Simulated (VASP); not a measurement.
MgSe in the zinc-blende structure (space group F-43m), not the rock-salt structure of bulk MgSe: the formation energy from VASP (plane waves, PAW) at several levels of theory. The references are the elements' solids at the same level; no temperature or zero-point terms are added.

```csv
level,formation energy (eV/atom)
LDA,-1.251
r2SCAN,-1.470
```

The cell of the LDA run:

```xyz
2
Lattice="0.0000 2.9329 2.9329 2.9329 0.0000 2.9329 2.9329 2.9329 0.0000" Properties=species:S:1:pos:R:3 pbc="T T T"
Mg     0.0000     0.0000     0.0000
Se     1.4665     1.4665     1.4665
```

Only levels that ran to the end are used. Left out are those held back, those with too coarse a band path, GW runs whose mesh misses a band edge, hybrids' fits of cells that aren't cubic and levels without matching references; a question may draw on a part of the rest.
